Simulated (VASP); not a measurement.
# A VASP study of Cd2Ni (PW91): structure first, properties next

Aim: relax Cd2Ni, then compute properties on the relaxed cell. The steps: first try, full relaxation (PW91), second relaxation, density, ELF and potential (PW91), band structure (PW91), density of states (PW91), bands along the symmetry lines (PW91 + SOC) and core levels (PW91). The cell is invented: other elements were put on sites of a known structure type. It may not be a known or stable phase.

Method: PW91, spin-polarised from a ferromagnetic start (one magnetic atom a cell); plane waves and PAW (Cd, Ni), in the first sound run; inputs show where later runs differ, in VASP 6.6.1.

## 1. The structure

Symmetry: P6/mmm, No. 191, hexagonal system. Conventional cell: a = 4.534 Å, b = 4.534 Å, c = 3.206 Å, α = 90.00°, β = 90.00°, γ = 120.00°. Nearest to Cd lie 3 Cd at 2.62 Å and 6 Ni at 3.07 Å. Ni has 12 Cd at 3.07 Å and 2 Ni at 3.21 Å nearest. Farther neighbours are not listed.

As a file:

```cif
data_structure
_symmetry_space_group_name_H-M 'P6/mmm'
_symmetry_Int_Tables_number 191
_cell_length_a 4.5335
_cell_length_b 4.5335
_cell_length_c 3.2055
_cell_angle_alpha 90.000
_cell_angle_beta 90.000
_cell_angle_gamma 120.000
_cell_volume 57.06
loop_
_atom_site_label
_atom_site_type_symbol
_atom_site_symmetry_multiplicity
_atom_site_Wyckoff_symbol
_atom_site_fract_x
_atom_site_fract_y
_atom_site_fract_z
_atom_site_occupancy
Cd1 Cd 2 d 0.33333 0.66667 0.50000 1
Ni1 Ni 1 a 0.00000 0.00000 0.00000 1
```

## 2. First try

This run is made with a changed input; what comes of it follows.

Input file INCAR:

```
SYSTEM = Cd2Ni
PREC = Accurate
ENCUT = 400
EDIFF = 1E-06
NELM = 53
ISMEAR = 0
SIGMA = 0.05
LREAL = .FALSE.
ALGO = Normal
GGA = 91
ISPIN = 2
MAGMOM = 0 0 1
LMAXMIX = 4
LORBIT = 11
LWAVE = .FALSE.
LCHARG = .FALSE.
IBRION = 2
NSW = 30
ISIF = 3
EDIFFG = -0.01
LDAU = .TRUE.
LDAUTYPE = 2
LDAUL = 2 2 2 2 2
LDAUU = 4
```

Input file POSCAR:

```
Cd2Ni
1.0
    4.5335227100      0.0000000000      0.0000000000
   -2.2667613600      3.9261458400      0.0000000000
    0.0000000000      0.0000000000      3.2055296000
Cd Ni
2 1
Direct
    0.3333333300      0.6666666700      0.5000000000
    0.6666666700      0.3333333300      0.5000000000
    0.0000000000      0.0000000000      0.0000000000
```

Input file KPOINTS:

```
Automatic mesh
0
Gamma
6 6 7
0 0 0
```

The projector-augmented-wave data sets are Cd and Ni (PBE family, release 64).

The run is started by

```sh
$ mpirun -np 1 vasp_std
```

The program printed:

```text
[banner, memory and clock lines left out]
running    1 mpi-ranks, on    1 nodes
[...]
|                                                                             |
|               ----> ADVICE to this user running VASP <----                  |
|                                                                             |
|     You enforced a specific xc type in the INCAR file but a different       |
|     [... a line on the potential file left out ...]
|     I HOPE YOU KNOW WHAT YOU ARE DOING!                                     |
|                                                                             |

|                                                                             |
|     EEEEEEE  RRRRRR   RRRRRR   OOOOOOO  RRRRRR      ###     ###     ###     |
|     E        R     R  R     R  O     O  R     R     ###     ###     ###     |
|     E        R     R  R     R  O     O  R     R     ###     ###     ###     |
|     EEEEE    RRRRRR   RRRRRR   O     O  RRRRRR       #       #       #      |
|     E        R   R    R   R    O     O  R   R                               |
|     E        R    R   R    R   O     O  R    R      ###     ###     ###     |
|     EEEEEEE  R     R  R     R  OOOOOOO  R     R     ###     ###     ###     |
|                                                                             |
|     Error reading item LDAUU from file INCAR.                               |
|     Error code was IERR= 5 ... .                                            |
|                                                                             |
|       ---->  I REFUSE TO CONTINUE WITH THIS SICK JOB ... BYE!!! <----       |
|                                                                             |

1
```

The job ended after 0.8 s (1 MPI rank of AMD EPYC 7R43, shared host).

Lines that name or quote the potential files are left out of all logs, and their timing lines are given in words.

VASP stopped before it finished a first electronic cycle.

VASP's message: “Error reading item LDAUU from file INCAR. Error code was IERR= 5 ... .”. No number of this run is used.

The fault in the input: wrong count of Hubbard values (LDAU = true, LDAUTYPE = 2, LDAUL = "2 2 2 2 2" and LDAUU = "4"). LDAUL, LDAUU and LDAUJ need one entry a species.

## 3. Full relaxation (PW91)

This step: PW91, spin-polarised from a ferromagnetic start (one magnetic atom a cell); plane waves and PAW (Cd, Ni); invented cell (VASP 6.6.1).

Properties are meant for the cell that this level of theory prefers, so cell and atoms are relaxed first (ISIF = 3) until forces and stress are small; EDIFFG sets the threshold.

INCAR, as its differences from that of step 2:

```diff
@@ -4,3 +4,3 @@
 EDIFF = 1E-06
-NELM = 53
+NELM = 100
 ISMEAR = 0
@@ -17,8 +17,4 @@
 IBRION = 2
-NSW = 30
+NSW = 60
 ISIF = 3
 EDIFFG = -0.01
-LDAU = .TRUE.
-LDAUTYPE = 2
-LDAUL = 2 2 2 2 2
-LDAUU = 4
```

POSCAR is that of step 2.

KPOINTS is that of step 2.

The run is started by

```sh
$ mpirun -np 1 vasp_std
```

The program printed:

```text
[banner, memory and clock lines left out]
running    1 mpi-ranks, on    1 nodes
 distrk:  each k-point on    1 cores,    1 groups
 distr:  one band on    1 cores,    1 groups

 POSCAR found type information on POSCAR CdNi
 POSCAR found :  2 types and       3 ions
|                                                                             |
|               ----> ADVICE to this user running VASP <----                  |
|                                                                             |
|     You enforced a specific xc type in the INCAR file but a different       |
|     [... a line on the potential file left out ...]
|     I HOPE YOU KNOW WHAT YOU ARE DOING!                                     |
|                                                                             |

 LDA part: xc-table for (Slater(with rela. corr.)+CA(PZ))
 , standard interpolation
 POSCAR, INCAR and KPOINTS ok, starting setup
 FFT: planning ... GRIDC
 FFT: planning ... GRID_SOFT
 FFT: planning ... GRID
 WAVECAR not read
 entering main loop
       N       E                     dE             d eps       ncg     rms          rms(c)
DAV:   1     0.233214044372E+03    0.23321E+03   -0.14450E+04  2488   0.137E+03
DAV:   2     0.268212120684E+01   -0.23053E+03   -0.21896E+03  2530   0.363E+02
DAV:   3    -0.639446983279E+01   -0.90766E+01   -0.89273E+01  2740   0.905E+01
DAV:   4    -0.646577641868E+01   -0.71307E-01   -0.71231E-01  2844   0.727E+00
DAV:   5    -0.646716744741E+01   -0.13910E-02   -0.13910E-02  2898   0.105E+00    0.821E+00
DAV:   6    -0.692760882410E+01   -0.46044E+00   -0.47449E+00  2546   0.293E+01    0.940E+00
DAV:   7    -0.605963428889E+01    0.86797E+00   -0.24616E+00  3078   0.224E+01    0.489E+00
DAV:   8    -0.603072028049E+01    0.28914E-01   -0.15611E-01  2806   0.367E+00    0.202E+00
DAV:   9    -0.602518679545E+01    0.55335E-02   -0.17225E-02  2904   0.169E+00    0.519E-01
DAV:  10    -0.602524389066E+01   -0.57095E-04   -0.58556E-04  2976   0.241E-01    0.128E-01
DAV:  11    -0.602527442439E+01   -0.30534E-04   -0.53968E-05  3046   0.787E-02    0.532E-02
DAV:  12    -0.602531025056E+01   -0.35826E-04   -0.63290E-05  2942   0.879E-02    0.435E-02
DAV:  13    -0.602531915651E+01   -0.89059E-05   -0.73905E-06  2620   0.278E-02    0.225E-02
DAV:  14    -0.602532218459E+01   -0.30281E-05   -0.39429E-06  2358   0.240E-02    0.841E-03
DAV:  15    -0.602532225199E+01   -0.67401E-07   -0.86038E-07  1638   0.104E-02
   1 F= -.60253223E+01 E0= -.60243045E+01  d E =-.602532E+01  mag=    -0.0419
 curvature:   0.00 expect dE= 0.000E+00 dE for cont linesearch  0.000E+00
 trial: gam= 0.00000 g(F)=  0.125E-42 g(S)=  0.310E+00 ort = 0.000E+00 (trialstep = 0.100E+01)
 search vector abs. value=  0.310E+00
 bond charge predicted
       N       E                     dE             d eps       ncg     rms          rms(c)
DAV:   1    -0.846987615777E+01   -0.24446E+01   -0.65605E+01  2674   0.722E+01    0.111E+01
DAV:   2    -0.981912871157E+01   -0.13493E+01   -0.15473E+01  2560   0.542E+01    0.159E+01
DAV:   3    -0.650964964284E+01    0.33095E+01   -0.70907E+00  2926   0.444E+01    0.331E+00
DAV:   4    -0.633817119302E+01    0.17148E+00   -0.49241E-01  2596   0.617E+00    0.237E+00
DAV:   5    -0.629473697102E+01    0.43434E-01   -0.17444E-01  2804   0.590E+00    0.124E+00
DAV:   6    -0.628136742098E+01    0.13370E-01   -0.22379E-02  2810   0.212E+00    0.468E-01
DAV:   7    -0.628106855320E+01    0.29887E-03   -0.14257E-03  3070   0.340E-01    0.231E-01
DAV:   8    -0.628095283799E+01    0.11572E-03   -0.31314E-04  3042   0.226E-01    0.529E-02
DAV:   9    -0.628096059242E+01   -0.77544E-05   -0.27619E-05  2864   0.461E-02    0.265E-02
DAV:  10    -0.628095966442E+01    0.92800E-06   -0.32482E-06  2014   0.241E-02
   2 F= -.62809597E+01 E0= -.62803440E+01  d E =-.255637E+00  mag=    -0.0001
[...]
3 F= -.63428982E+01 E0= -.63419075E+01  d E =-.317576E+00  mag=     0.0000
 curvature:  -0.87 expect dE=-0.330E-03 dE for cont linesearch -0.173E-03
 ZBRENT: interpolating
 opt :   1.6239  next Energy=    -6.343009 (dE=-0.318E+00)
 bond charge predicted
       N       E                     dE             d eps       ncg     rms          rms(c)
DAV:   1    -0.634614112467E+01   -0.32427E-02   -0.87902E-02  2740   0.281E+00    0.410E-01
DAV:   2    -0.634837029691E+01   -0.22292E-02   -0.21131E-02  2608   0.206E+00    0.701E-01
DAV:   3    -0.634353019437E+01    0.48401E-02   -0.12193E-02  2896   0.155E+00    0.184E-01
DAV:   4    -0.634309646740E+01    0.43373E-03   -0.52289E-04  2772   0.272E-01    0.752E-02
DAV:   5    -0.634302297295E+01    0.73494E-04   -0.11278E-04  2992   0.113E-01    0.176E-02
DAV:   6    -0.634302252968E+01    0.44327E-06   -0.83290E-06  2720   0.350E-02
   4 F= -.63430225E+01 E0= -.63420794E+01  d E =-.317700E+00  mag=    -0.0000
 curvature:  -0.56 expect dE=-0.175E-04 dE for cont linesearch -0.765E-06
 trial: gam=-0.00200 g(F)=  0.183E-43 g(S)=  0.315E-04 ort = 0.652E-03 (trialstep = 0.112E+01)
 search vector abs. value=  0.301E-04
 reached required accuracy - stopping structural energy minimisation
```

Wall time 3.9 min (1 MPI rank); peak memory 0.15 GiB.

OUTCAR, selected parts (step 3):

```text
ion  position               nearest neighbor table
   1  0.333  0.667  0.500-   2 2.62   2 2.62   2 2.62   3 3.07   3 3.07   3 3.07   3 3.07   3 3.07
                             3 3.07
   2  0.667  0.333  0.500-   1 2.62   1 2.62   1 2.62   3 3.07   3 3.07   3 3.07   3 3.07   3 3.07
                             3 3.07
   3  0.000  0.000  0.000-   1 3.07   2 3.07   1 3.07   2 3.07   2 3.07   2 3.07   1 3.07   1 3.07
                             2 3.07   2 3.07   1 3.07   1 3.07

  LATTYP: Found a hexagonal cell.
 ALAT       =     4.5335227100
 C/A-ratio  =     0.7070725802

 Subroutine GETGRP returns: Found 24 space group operations
 (whereof 24 operations were pure point group operations)

The static configuration has the point symmetry D_6h.

 Found     28 irreducible k-points:

   k-points           NKPTS =     28   k-points in BZ     NKDIM =     28   number of bands    NBANDS=     22

   dimension x,y,z NGX =    30 NGY =   30 NGZ =   24
   dimension x,y,z NGXF=    60 NGYF=   60 NGZF=   48

   ENCUT  =  400.0 eV  29.40 Ry    5.42 a.u.   7.39  7.39  5.23*2*pi/ulx,y,z

   NELECT =      34.0000    total number of electrons

 k-points in reciprocal lattice and weights: Automatic mesh
   0.00000000  0.00000000  0.00000000       0.004
   0.16666667  0.00000000  0.00000000       0.024
   0.33333333  0.00000000  0.00000000       0.024
   0.50000000  0.00000000  0.00000000       0.012
   0.16666667  0.16666667  0.00000000       0.024
   0.33333333  0.16666667  0.00000000       0.048
   0.33333333  0.33333333  0.00000000       0.008
   0.00000000  0.00000000  0.14285714       0.008
   0.16666667  0.00000000  0.14285714       0.048
[...]
0.33333333  0.16666667  0.42857143       0.095
   0.33333333  0.33333333  0.42857143       0.016

 average (electrostatic) potential at core
       1 -38.3326       2 -38.3326       3 -86.6457

 E-fermi :   4.0291

 spin component 1
 k-point     1 :       0.0000    0.0000    0.0000
  band No.  band energies     occupation
    ...
     12       2.2287      1.00000
     13       2.2287      1.00000
     14       2.2687      1.00000
     15       3.3850      1.00000
     16       3.3850      1.00000
     17       6.4879      0.00000
     18       6.6513      0.00000
     19       6.6513      0.00000
     20       6.7658      0.00000
     21       6.7658      0.00000
    ...

 k-point     2 :       0.1667    0.0000    0.0000
  band No.  band energies     occupation
    ...
     12       1.7286      1.00000
     13       2.2564      1.00000
     14       2.2632      1.00000
     15       3.3731      1.00000
     16       3.3869      1.00000
     17       4.1486      0.00036
     18       4.9248      0.00000
     19       6.0752      0.00000
     20       8.4976      0.00000
     21       8.8824      0.00000
    ...

 k-point     3 :       0.3333    0.0000    0.0000
  band No.  band energies     occupation
    ...
     14       2.3799      1.00000
     15       3.0727      1.00000
     16       3.3531      1.00000
     17       3.3904      1.00000
     18       3.6116      1.00000
     19       5.7764      0.00000
     20      10.8595      0.00000
     21      11.3971      0.00000
     22      13.9248      0.00000

 k-point     4 :       0.5000    0.0000    0.0000
  band No.  band energies     occupation
    ...
     14       2.6212      1.00000
     15       2.8666      1.00000
     16       2.9380      1.00000
     17       3.3450      1.00000
     18       3.3922      1.00000
     19       5.7035      0.00000
     20      13.8206      0.00000
     21      14.0016      0.00000
     22      14.0866      0.00000

 k-point     5 :       0.1667    0.1667    0.0000
  band No.  band energies     occupation
    ...
     14       2.4266      1.00000
     15       3.2072      1.00000
     16       3.3602      1.00000
     17       3.3874      1.00000
     18       3.5854      1.00000
     19       7.6241      0.00000
     20       7.8611      0.00000
     21      12.1941      0.00000
     22      12.4217      0.00000

 k-point     6 :       0.3333    0.1667    0.0000
  band No.  band energies     occupation
    ...
     14       2.4954      1.00000
     15       2.9207      1.00000
     16       3.1410      1.00000
     17       3.3531      1.00000
     18       3.3856      1.00000
     19       7.3357      0.00000
     20      10.4344      0.00000
     21      13.6305      0.00000
     22      14.9002      0.00000

  Total       -0.0273513     -0.0273513     -0.0215298      0.0000000     -0.0000000     -0.0000000
  in kB       -0.8229898     -0.8229898     -0.6478218      0.0000000     -0.0000000     -0.0000000
  external PRESSURE =      -0.7646004 kB  Pullay stress =       0.0000000 kB

  energy-cutoff  :      400.00
  volume of cell :       53.25
      direct lattice vectors                 reciprocal lattice vectors
     4.641271630 -0.000000000  0.000000000     0.215458193  0.124394846 -0.000000000
    -2.320635820  4.019459142 -0.000000000     0.000000000  0.248789692 -0.000000000
    -0.000000000  0.000000000  2.854236136    -0.000000000 -0.000000000  0.350356436

 POSITION                                       TOTAL-FORCE (eV/Angst)
 -----------------------------------------------------------------------------------
     -0.00000      2.67964      1.42712         0.000000      0.000000      0.000000
      2.32064      1.33982      1.42712        -0.000000     -0.000000     -0.000000
      0.00000     -0.00000      0.00000         0.000000     -0.000000      0.000000
 -----------------------------------------------------------------------------------
    total drift:                               -0.000000      0.000000      0.000000

  FREE ENERGIE OF THE ION-ELECTRON SYSTEM (eV)
  ---------------------------------------------------
  free  energy   TOTEN  =        -6.3430225297 eV

  energy  without entropy=       -6.3411363406  energy(sigma->0) =       -6.34207944

 reached required accuracy - stopping structural energy minimisation

 total charge
# of ion       s       p       d       tot
------------------------------------------
    1        0.526   0.381   9.488  10.395
    2        0.526   0.381   9.488  10.395
    3        0.328   0.249   8.396   8.973
--------------------------------------------------
tot          1.380   1.011  27.372  29.763

 magnetization (x)
# of ion       s       p       d       tot
------------------------------------------
    1        0.000   0.000   0.000   0.000
    2        0.000   0.000   0.000   0.000
    3       -0.000  -0.000  -0.000  -0.000
--------------------------------------------------
tot         -0.000  -0.000  -0.000  -0.000

[... 6 further parts left out ...]
```

The moments of this start collapse, so this run ends in a non-magnetic state; other starts or orders were not tried. The k-mesh is coarse for a metal. LASPH is off, so gradient terms of the non-spherical density inside the spheres are left out; for open d or f shells this can shift gaps and moments. The PAW data sets were made with PBE, which is usual practice but a small mismatch for other functionals. The run keeps the 24 symmetry operations of its start, so it cannot find a distortion of lower symmetry.

Step by step:

```tsv
step	energy less that of the first step (eV)	largest force (eV/Å)	pressure (GPa)	volume (Å³)
1	0.0000	0.0000	-2.22	57.06
2	-0.2556	0.0000	-1.78	54.77
3	-0.3176	0.0000	-0.11	53.16
4	-0.3177	0.0000	-0.08	53.25
```

```tsv
conventional cell, symmetrised	before	after	change
a (Å)	4.534	4.641	+2.4 %
b (Å)	4.534	4.641	+2.4 %
c (Å)	3.206	2.854	-11.0 %
volume (Å³/atom)	19.02	17.75	-6.7 %
```

Final coordinates:

```cif
data_structure
_symmetry_space_group_name_H-M 'P 1'
_symmetry_Int_Tables_number 1
_cell_length_a 4.6413
_cell_length_b 4.6413
_cell_length_c 2.8542
_cell_angle_alpha 90.000
_cell_angle_beta 90.000
_cell_angle_gamma 120.000
_cell_volume 53.25
loop_
_atom_site_label
_atom_site_type_symbol
_atom_site_fract_x
_atom_site_fract_y
_atom_site_fract_z
_atom_site_occupancy
Cd1 Cd 0.33333 0.66667 0.50000 1
Cd2 Cd 0.66667 0.33333 0.50000 1
Ni3 Ni 0.00000 0.00000 0.00000 1
```

This step gave:

| Property | Result |
| --- | --- |
| electrons | 34 |
| bands | 22 |
| irreducible k-points | 28 |
| symmetry operations | 24 |
| free energy (TOTEN) | -6.343 eV |
| energy at zero smearing | -6.342 eV |
| Fermi energy | 4.029 eV |
| pressure | -0.07646 GPa |
| metallic, judged on the points sampled | yes |
| SCF cycles over all ionic steps | 40 |

The spin moment in the PAW sphere vanishes on all atoms.

It ends with forces that vanish by symmetry and a pressure of -0.08 GPa.

(Continued in part 2 of 4.)

[Lines on the potential files, build, host, timing and source positions are cut from VASP's logs without a mark.]

[Logs are printed without paths, hosts, clocks, repeated set-up lines and the standing remarks that a program may print on its own settings, such as how far it seeks lower states.]

[Hosts, paths, dates, database ids (printed as entryN), source tags and the programs' standing remarks are cut or masked in the printed files.]

[A measured line is paired with the nearest computed mode of its activity, which favours agreement.]

[In band tables of VASP the shares of atoms and orbitals are scaled to a sum of 1 inside the atoms' spheres.]
